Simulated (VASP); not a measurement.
Method: LDA (Ceperley-Alder, Perdew-Zunger), VASP's LDA PAW potentials (set 64) (plane waves; VASP).

The input files of a VASP run:

### INCAR
```
ALGO = Normal
EDIFF = 1E-8
ENCUT = 400
IBRION = 8
ISIF = 2
ISMEAR = -1
LASPH = .TRUE.
LCHARG = .FALSE.
LEPSILON = .TRUE.
LREAL = .FALSE.
LWAVE = .FALSE.
NELM = 100
NSW = 1
PREC = Accurate
SIGMA = 0.05
SYSTEM = C
```

**POSCAR**
```
C
2.522250
  0.0000000000   0.7071067499   0.7071067499
  0.7071067499   0.0000000000   0.7071067499
  0.7071067499   0.7071067499   0.0000000000
C
2
direct
  0.0009920000   0.0091730000  -0.0113030000
  0.2490080000   0.2408270000   0.2613030000
```

File KPOINTS:
```
K-points
0
gamma
11 11 11
```

POTCAR, in this order: C (LDA.64 set). Program: vasp_std.

The run wrote:

File OUTCAR:
```
 ion  position               nearest neighbor table
   1  0.001  0.009  0.989-   2 1.50   2 1.55   2 1.55   2 1.58
   2  0.249  0.241  0.261-   1 1.50   1 1.55   1 1.55   1 1.58
  LATTYP: Found a face centered cubic cell.
 ALAT       =     3.5670000000
 Subroutine PRICEL returns:
 Original cell was already a primitive cell.
 Subroutine GETGRP returns: Found  2 space group operations
The static configuration has the point symmetry C_1 .
 The point group associated with its full space group is S_2 .
The dynamic configuration has the point symmetry C_1 .
 Subroutine INISYM returns: Found  2 space group operations
 Subroutine IBZKPT returns following result:
 Found    666 irreducible k-points:

 Following reciprocal coordinates:
            Coordinates               Weight
  0.000000  0.000000  0.000000      1.000000
  0.090909  0.000000  0.000000      2.000000
  0.000000  0.090909  0.000000      2.000000
  0.000000  0.000000  0.090909      2.000000
  0.090909  0.090909  0.090909      2.000000
  0.181818  0.000000  0.000000      2.000000
  0.000000  0.181818  0.000000      2.000000
  0.000000  0.000000  0.181818      2.000000
  0.181818  0.181818  0.181818      2.000000
  0.272727  0.000000  0.000000      2.000000
  0.000000  0.272727  0.000000      2.000000
  0.000000  0.000000  0.272727      2.000000
  0.272727  0.272727  0.272727      2.000000
  0.363636  0.000000  0.000000      2.000000
  0.000000  0.363636  0.000000      2.000000
  0.000000  0.000000  0.363636      2.000000
  0.363636  0.363636  0.363636      2.000000
  0.454545  0.000000  0.000000      2.000000
  0.000000  0.454545  0.000000      2.000000
  0.000000  0.000000  0.454545      2.000000
  0.454545  0.454545  0.454545      2.000000
  0.090909  0.090909  0.000000      2.000000
  0.000000  0.090909  0.090909      2.000000
...
```

OSZICAR:
```
...
RMM:   1    -0.156702993863E+00   -0.15670E+00   -0.58437E-01 22738   0.263E+00
RMM:   2    -0.160921490412E+00   -0.42185E-02   -0.12503E-03 16882   0.312E-01
RMM:   3    -0.160932330488E+00   -0.10840E-04   -0.91876E-06 17148   0.211E-02
RMM:   4    -0.160932419000E+00   -0.88512E-07   -0.77082E-08 17472   0.221E-03
RMM:   5    -0.160932419659E+00   -0.65955E-09   -0.84101E-10 14145   0.192E-04
 Linear response to external field (no local field effect), progress :
  Direction:   3
       N       E                     dE             d eps       ncg     rms          rms(c)
RMM:   1    -0.156643043977E+00   -0.15664E+00   -0.58391E-01 22751   0.263E+00
RMM:   2    -0.160855944906E+00   -0.42129E-02   -0.12494E-03 16877   0.312E-01
RMM:   3    -0.160866778346E+00   -0.10833E-04   -0.91884E-06 17143   0.211E-02
RMM:   4    -0.160866866888E+00   -0.88542E-07   -0.77101E-08 17474   0.221E-03
RMM:   5    -0.160866867547E+00   -0.65987E-09   -0.84173E-10 14139   0.192E-04
 Linear response to external field, progress :
  Direction:   1
       N       E                     dE             d eps       ncg     rms          rms(c)
RMM:   1    -0.154795261908E+00   -0.15480E+00   -0.56995E-01 22679   0.262E+00
RMM:   2    -0.158668639365E+00   -0.38734E-02   -0.12091E-03 16851   0.309E-01    0.717E-01
RMM:   3    -0.156344559891E+00    0.23241E-02   -0.88172E-04 16898   0.273E-01    0.418E-01
RMM:   4    -0.161668763286E+00   -0.53242E-02   -0.12304E-03 16878   0.328E-01    0.337E-02
RMM:   5    -0.162060001165E+00   -0.39124E-03   -0.67909E-06 17350   0.258E-02    0.111E-02
RMM:   6    -0.162181475209E+00   -0.12147E-03   -0.21792E-06 17529   0.126E-02    0.155E-03
RMM:   7    -0.162185493082E+00   -0.40179E-05   -0.23640E-08 17905   0.164E-03    0.316E-04
RMM:   8    -0.162185813282E+00   -0.32020E-06   -0.21245E-09 17715   0.394E-04    0.383E-05
RMM:   9    -0.162185869557E+00   -0.56275E-07   -0.52803E-12 11141   0.507E-05    0.901E-06
 Linear response to external field, progress :
  Direction:   2
       N       E                     dE             d eps       ncg     rms          rms(c)
RMM:   1    -0.156702993863E+00   -0.15670E+00   -0.58437E-01 22738   0.263E+00
RMM:   2    -0.160921490412E+00   -0.42185E-02   -0.12503E-03 16882   0.312E-01    0.736E-01
RMM:   3    -0.157969740373E+00    0.29518E-02   -0.17168E-03 16969   0.356E-01    0.418E-01
RMM:   4    -0.161526221207E+00   -0.35565E-02   -0.77910E-04 17115   0.261E-01    0.101E-01
RMM:   5    -0.163647359621E+00   -0.21211E-02   -0.44600E-05 17422   0.648E-02    0.151E-02
RMM:   6    -0.163811082910E+00   -0.16372E-03   -0.41518E-06 17249   0.176E-02    0.154E-03
RMM:   7    -0.163815911042E+00   -0.48281E-05   -0.19381E-08 18150   0.154E-03    0.862E-04
RMM:   8    -0.163817197449E+00   -0.12864E-05   -0.17520E-09 15935   0.498E-04    0.603E-05
RMM:   9    -0.163817610731E+00   -0.41328E-06   -0.30667E-12 11067   0.496E-05    0.165E-05
RMM:  10    -0.163817488587E+00    0.12214E-06   -0.16439E-14  7211   0.447E-05    0.202E-06
 Linear response to external field, progress :
  Direction:   3
       N       E                     dE             d eps       ncg     rms          rms(c)
RMM:   1    -0.156643043977E+00   -0.15664E+00   -0.58391E-01 22751   0.263E+00
RMM:   2    -0.160855944906E+00   -0.42129E-02   -0.12494E-03 16877   0.312E-01    0.735E-01
RMM:   3    -0.157917016381E+00    0.29389E-02   -0.16928E-03 16959   0.353E-01    0.418E-01
RMM:   4    -0.161504594762E+00   -0.35876E-02   -0.78623E-04 17117   0.262E-01    0.996E-02
RMM:   5    -0.163592654181E+00   -0.20881E-02   -0.43023E-05 17428   0.636E-02    0.151E-02
RMM:   6    -0.163755597189E+00   -0.16294E-03   -0.41524E-06 17257   0.176E-02    0.153E-03
RMM:   7    -0.163760509348E+00   -0.49122E-05   -0.19495E-08 18150   0.155E-03    0.859E-04
RMM:   8    -0.163761803123E+00   -0.12938E-05   -0.17319E-09 15960   0.496E-04    0.599E-05
RMM:   9    -0.163762206946E+00   -0.40382E-06   -0.10534E-12 11055   0.496E-05    0.164E-05
RMM:  10    -0.163762085202E+00    0.12174E-06   -0.27035E-14  7134   0.447E-05    0.201E-06
 Linear response DOF=           3
 Linear response progress:
  Degree of freedom:   1/  3
       N       E                     dE             d eps       ncg     rms          rms(c)
RMM:   1    -0.118666361565E+00   -0.11867E+00   -0.15606E-02 26173   0.253E+00
RMM:   2    -0.109615735621E+00    0.90506E-02   -0.24472E-03 16394   0.513E-01    0.182E-01
RMM:   3    -0.109824045409E+00   -0.20831E-03   -0.23707E-04 15903   0.140E-01    0.998E-02
RMM:   4    -0.110589262185E+00   -0.76522E-03   -0.26299E-04 15351   0.144E-01    0.130E-02
RMM:   5    -0.110545411974E+00    0.43850E-04   -0.34846E-06 17162   0.192E-02    0.109E-03
RMM:   6    -0.110544968906E+00    0.44307E-06   -0.23663E-08 16839   0.138E-03    0.441E-04
RMM:   7    -0.110542451178E+00    0.25177E-05   -0.31854E-09 17704   0.477E-04    0.785E-05
RMM:   8    -0.110542544373E+00   -0.93194E-07    0.37579E-11 17770   0.536E-05    0.294E-05
RMM:   9    -0.110542436768E+00    0.10760E-06    0.82101E-10 18590   0.252E-05    0.193E-06
RMM:  10    -0.110542443554E+00   -0.67860E-08    0.24714E-09 15674   0.288E-06    0.904E-07
 Linear response progress:
  Degree of freedom:   2/  3
       N       E                     dE             d eps       ncg     rms          rms(c)
RMM:   1    -0.118685807411E+00   -0.11869E+00   -0.18259E-02 26132   0.252E+00
RMM:   2    -0.109597745388E+00    0.90881E-02   -0.24689E-03 16392   0.508E-01    0.182E-01
RMM:   3    -0.109800733771E+00   -0.20299E-03   -0.24123E-04 15901   0.140E-01    0.996E-02
RMM:   4    -0.110565520611E+00   -0.76479E-03   -0.26737E-04 15345   0.144E-01    0.130E-02
RMM:   5    -0.110522319894E+00    0.43201E-04   -0.39203E-06 17164   0.190E-02    0.135E-03
RMM:   6    -0.110520477488E+00    0.18424E-05   -0.49046E-09 16893   0.140E-03    0.441E-04
RMM:   7    -0.110518151286E+00    0.23262E-05    0.55910E-09 17727   0.459E-04    0.827E-05
RMM:   8    -0.110518157276E+00   -0.59900E-08    0.41113E-10 17973   0.523E-05    0.307E-05
 Linear response progress:
  Degree of freedom:   3/  3
       N       E                     dE             d eps       ncg     rms          rms(c)
RMM:   1    -0.118713755149E+00   -0.11871E+00   -0.18389E-02 26133   0.252E+00
RMM:   2    -0.109599209970E+00    0.91145E-02   -0.24836E-03 16391   0.509E-01    0.182E-01
RMM:   3    -0.109801345556E+00   -0.20214E-03   -0.24141E-04 15902   0.140E-01    0.996E-02
RMM:   4    -0.110565991425E+00   -0.76465E-03   -0.26745E-04 15344   0.144E-01    0.130E-02
RMM:   5    -0.110522460639E+00    0.43531E-04   -0.41069E-06 17166   0.191E-02    0.131E-03
RMM:   6    -0.110520890195E+00    0.15704E-05   -0.25933E-08 16886   0.140E-03    0.442E-04
RMM:   7    -0.110518525209E+00    0.23650E-05    0.67739E-09 17732   0.463E-04    0.816E-05
RMM:   8    -0.110518551513E+00   -0.26304E-07    0.45440E-10 17909   0.521E-05    0.307E-05
RMM:   9    -0.110518458390E+00    0.93123E-07   -0.21551E-09 18586   0.262E-05    0.164E-06
RMM:  10    -0.110518456306E+00    0.20835E-08   -0.43775E-09 15644   0.263E-06    0.849E-07
 Linear response finished
```

**OUTCAR**
```
------------------------ aborting loop because EDIFF is reached ----------------------------------------

 HEAD OF MICROSCOPIC STATIC DIELECTRIC TENSOR (INDEPENDENT PARTICLE, excluding Hartree and local field effects)
 ------------------------------------------------------
           6.061354    -0.182161     0.185290
          -0.182161     6.133224    -0.073034
           0.185290    -0.073034     6.131133
 ------------------------------------------------------

 MACROSCOPIC STATIC DIELECTRIC TENSOR (including local field effects in DFT)
 ------------------------------------------------------
           5.879664    -0.178951     0.181916
          -0.178951     5.929773    -0.050734
           0.181915    -0.050734     5.928318
 ------------------------------------------------------

 PIEZOELECTRIC TENSOR (including local field effects)  for field in x, y, z        (e  Angst)
          XX          YY          ZZ          XY          YZ          ZX
  --------------------------------------------------------------------------------
  x     0.00000     0.00000     0.00000     0.00000     0.00000     0.00000
  y     0.00000     0.00000     0.00000     0.00000     0.00000     0.00000
  z     0.00000     0.00000     0.00000     0.00000     0.00000     0.00000

 PIEZOELECTRIC TENSOR (including local field effects)  for field in x, y, z        (C/m^2)
          XX          YY          ZZ          XY          YZ          ZX
  --------------------------------------------------------------------------------
  x     0.00000     0.00000     0.00000     0.00000     0.00000     0.00000
  y     0.00000     0.00000     0.00000     0.00000     0.00000     0.00000
  z     0.00000     0.00000     0.00000     0.00000     0.00000     0.00000

 BORN EFFECTIVE CHARGES (including local field effects) (in |e|, cummulative output)
 ---------------------------------------------------------------------------------
 ion    1
    1     0.00000     0.00000     0.00000
    2     0.00000     0.00000     0.00000
    3     0.00000     0.00000     0.00000
 ion    2
    1     0.00000     0.00000     0.00000
    2     0.00000     0.00000     0.00000
    3     0.00000     0.00000     0.00000

   1 f  =   41.920794 THz   263.396118 2PiTHz 1398.327177 cm-1   173.370396 meV
             X         Y         Z           dx          dy          dz
      1.779701  1.765110  0.018129    -0.487242   -0.360163    0.364524
      0.895549  0.910140  0.873621     0.487242    0.360163   -0.364524

   2 f  =   37.911179 THz   238.202963 2PiTHz 1264.580814 cm-1   156.787968 meV
             X         Y         Z           dx          dy          dz
      1.779701  1.765110  0.018129     0.001150   -0.503767   -0.496203
      0.895549  0.910140  0.873621    -0.001150    0.503767    0.496203

   3 f  =   35.363510 THz   222.195489 2PiTHz 1179.599734 cm-1   146.251662 meV
             X         Y         Z           dx          dy          dz
      1.779701  1.765110  0.018129     0.512439   -0.341324    0.347714
      0.895549  0.910140  0.873621    -0.512439    0.341324   -0.347714

   4 f  =    0.000001 THz     0.000005 2PiTHz    0.000027 cm-1     0.000003 meV
             X         Y         Z           dx          dy          dz
      1.779701  1.765110  0.018129    -0.010370    0.004261    0.707018
      0.895549  0.910140  0.873621    -0.010370    0.004261    0.707018

   5 f  =    0.000000 THz     0.000001 2PiTHz    0.000005 cm-1     0.000001 meV
             X         Y         Z           dx          dy          dz
      1.779701  1.765110  0.018129    -0.706125    0.035713   -0.010572
      0.895549  0.910140  0.873621    -0.706125    0.035713   -0.010572

   6 f/i=    0.000000 THz     0.000002 2PiTHz    0.000010 cm-1     0.000001 meV
             X         Y         Z           dx          dy          dz
      1.779701  1.765110  0.018129     0.035772    0.706192   -0.003731
      0.895549  0.910140  0.873621     0.035772    0.706192   -0.003731

 MACROSCOPIC STATIC DIELECTRIC TENSOR IONIC CONTRIBUTION
 ------------------------------------------------------
           0.000000     0.000000     0.000000
           0.000000     0.000000     0.000000
           0.000000     0.000000     0.000000
 ------------------------------------------------------

 ELASTIC MODULI CONTR FROM IONIC RELAXATION (kBar)
 Direction    XX          YY          ZZ          XY          YZ          ZX
 --------------------------------------------------------------------------------
 XX         -40.9696    -28.9926    -29.1734    -30.6984     33.5670     27.7568
 YY         -28.9926    -24.5127    -17.9407    -30.1643     28.1665     14.7615
 ZZ         -29.1734    -17.9407    -24.7547    -17.6216     27.8217     28.9281
 XY         -30.6984    -30.1643    -17.6216    -41.8406     39.2044     14.5041
 YZ          33.5670     28.1665     27.8217     39.2044    -54.5449    -36.1650
 ZX          27.7568     14.7615     28.9281     14.5041    -36.1650    -40.7317
 --------------------------------------------------------------------------------

 PIEZOELECTRIC TENSOR IONIC CONTR  for field in x, y, z        (C/m^2)
          XX          YY          ZZ          XY          YZ          ZX
  --------------------------------------------------------------------------------
  x     0.00000     0.00000     0.00000     0.00000     0.00000     0.00000
  y     0.00000     0.00000     0.00000     0.00000     0.00000     0.00000
  z     0.00000     0.00000     0.00000     0.00000     0.00000     0.00000
```
(Selected blocks of OUTCAR.)

At this cut-off the stress carries a Pulay error, which pulls relaxed volumes low. Tensors are in the Cartesian frame of the cell as typed.

The structure is diamond with its two atoms displaced from their ideal sites (bonds of 1.50 to 1.58 Å). Neither the atoms nor the cell were relaxed, and forces of about 2 eV/Å remain. The displacement lowers the symmetry, so the three optical modes are split and the dielectric tensor is anisotropic, unlike in equilibrium diamond. The run is one of a series of settings (EDIFF = 1E-8, GGA removed, IBRION = 8, LEPSILON = .TRUE., NSW = 1, POTCAR C (LDA.64 set) against the base run), some of them coarse on purpose.
